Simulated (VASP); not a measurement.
All values below come from PBEsol GGA, VASP's PBE PAW potentials (set 64) (plane waves; VASP).

VASP input:

### KPOINTS
```
Regular mesh
0
Gamma
 7 7 5
0 0 0
```

INCAR:
```
ISIF  =  2
LASPH  =  .TRUE.   ! aspherical one-centre terms
SYSTEM  =  LaTaO4
LMAXMIX  =  6
GGA  =  PS   ! PBEsol
SIGMA  =  0.01   ! width (eV)
LCHARG  =  .FALSE.
DIPOL  =  0.123 0.137 0.151
NELM  =  100   ! most electronic steps
EDIFF  =  1E-7   ! SCF stop (eV)
PREC  =  Accurate
ENCUT  =  520   ! plane-wave cut-off (eV)
ISMEAR  =  0   ! Gaussian
ALGO  =  Normal   ! blocked Davidson
LCALCPOL  =  .TRUE.
LWAVE  =  .FALSE.
LREAL  =  .FALSE.   ! projection in real space or not
```

File POSCAR:
```
LaTaO4
1
    1.9716380455    -7.3364649917     0.0000000000
    1.9716380455     7.3364649917     0.0000000000
    0.0000000000     0.0000000000     5.6043188475
La Ta O
2 2 8
Direct
  0.8272305392   0.1727694608   0.1687562101
  0.1727694608   0.8272305392   0.6687562101
  0.5854916751   0.4145083249   0.2111540758
  0.4145083249   0.5854916751   0.7111540758
  0.9124873396   0.0875126604   0.7399956308
  0.0875126604   0.9124873396   0.2399956308
  0.4688314226   0.5311685774   0.0777813473
  0.5311685774   0.4688314226   0.5777813473
  0.6971744653   0.3028255347   0.4231551102
  0.3028255347   0.6971744653   0.9231551102
  0.6672508322   0.3327491678   0.9457676259
  0.3327491678   0.6672508322   0.4457676259
```

POTCAR, in this order: La Ta_pv O (PBE.64 set). Program: vasp_std.

Output of the run:

File OSZICAR:
```
       N       E                     dE             d eps       ncg     rms          rms(c)
DAV:   1     0.127396728259E+04    0.12740E+04   -0.41088E+04  5954   0.247E+03
DAV:   2     0.242169311278E+03   -0.10318E+04   -0.96635E+03  5883   0.576E+02
DAV:   3    -0.531773627762E+02   -0.29535E+03   -0.27704E+03  7475   0.254E+02
DAV:   4    -0.129261152561E+03   -0.76084E+02   -0.73522E+02  8891   0.109E+02
DAV:   5    -0.134964766067E+03   -0.57036E+01   -0.56912E+01  9240   0.323E+01    0.544E+01
DAV:   6    -0.116496440741E+03    0.18468E+02   -0.12401E+02  7528   0.523E+01    0.227E+01
DAV:   7    -0.116725778970E+03   -0.22934E+00   -0.13327E+01  9280   0.269E+01    0.112E+01
DAV:   8    -0.116704820983E+03    0.20958E-01   -0.11506E+00  9272   0.638E+00    0.164E+00
DAV:   9    -0.116686949141E+03    0.17872E-01   -0.22919E-01  9384   0.269E+00    0.493E-01
DAV:  10    -0.116687799199E+03   -0.85006E-03   -0.31385E-02  9576   0.103E+00    0.172E-01
DAV:  11    -0.116688379378E+03   -0.58018E-03   -0.65145E-03  8944   0.462E-01    0.988E-02
DAV:  12    -0.116688683666E+03   -0.30429E-03   -0.13819E-03  9216   0.223E-01    0.497E-02
DAV:  13    -0.116688711677E+03   -0.28010E-04   -0.39512E-04  8544   0.111E-01    0.234E-02
DAV:  14    -0.116688726967E+03   -0.15290E-04   -0.70261E-05  9232   0.542E-02    0.770E-03
DAV:  15    -0.116688730792E+03   -0.38253E-05   -0.13587E-05  8528   0.202E-02    0.524E-03
DAV:  16    -0.116688731812E+03   -0.10196E-05   -0.36675E-06  9416   0.125E-02    0.269E-03
DAV:  17    -0.116688731967E+03   -0.15485E-06   -0.14507E-06  8032   0.686E-03    0.153E-03
DAV:  18    -0.116688731976E+03   -0.89567E-08   -0.37528E-07  5496   0.459E-03
   1 F= -.11668873E+03 E0= -.11668873E+03  d E =-.328387E-25
```

**OUTCAR**
```
------------------------ aborting loop because EDIFF is reached ----------------------------------------
  FORCE on cell =-STRESS in cart. coord.  units (eV):
  Direction    XX          YY          ZZ          XY          YZ          ZX
  --------------------------------------------------------------------------------------
  Total        0.0126946      2.7167026     -1.5532254      0.0000000      0.0000000      0.0000000
  in kB        0.1254479     26.8463846    -15.3489334      0.0000000      0.0000000      0.0000000
  external PRESSURE =       3.8742997 kB  Pullay stress =       0.0000000 kB
  volume of cell :      162.13
      direct lattice vectors                 reciprocal lattice vectors
     1.971638045 -7.336464992  0.000000000     0.253596243 -0.068152714  0.000000000
     1.971638045  7.336464992  0.000000000     0.253596243  0.068152714  0.000000000
     0.000000000  0.000000000  5.604318848     0.000000000  0.000000000  0.178433816
 POSITION                                       TOTAL-FORCE (eV/Angst)
 -----------------------------------------------------------------------------------
      1.97164     -4.80143      0.94576         0.000000      0.022984     -0.117334
      1.97164      4.80143      3.74792         0.000000     -0.022984     -0.117334
      1.97164     -1.25441      1.18337         0.000000     -0.952184      0.550138
      1.97164      1.25441      3.98553         0.000000      0.952184      0.550138
      1.97164     -6.05240      4.14717         0.000000      0.018990      0.271333
      1.97164      6.05240      1.34501         0.000000     -0.018990      0.271333
      1.97164      0.45733      0.43591         0.000000      1.174069     -1.105259
      1.97164     -0.45733      3.23807         0.000000     -1.174069     -1.105259
      1.97164     -2.89313      2.37150         0.000000     -0.361416      0.237071
      1.97164      2.89313      5.17366         0.000000      0.361416      0.237071
      1.97164     -2.45406      5.30038         0.000000      0.272934      0.164051
      1.97164      2.45406      2.49822         0.000000     -0.272934      0.164051
 -----------------------------------------------------------------------------------
    total drift:                               -0.000000     -0.000000      0.000681
  FREE ENERGIE OF THE ION-ELECTRON SYSTEM (eV)
  ---------------------------------------------------
  free  energy   TOTEN  =      -116.6887319757 eV

  energy  without entropy=     -116.6887319757  energy(sigma->0) =     -116.68873198

            Ionic dipole moment: p[ion]=(    19.87411    -9.44937   -46.47985 ) |e| Angst

 Total electronic dipole moment: p[elc]=(     0.00000     0.00000     3.63637 ) |e| Angst
```
(Selected blocks of OUTCAR.)

The structure comes from a computed database's LaTaO4 entry (Cmc2_1); how it stands against other phases isn't given here. It was relaxed first.
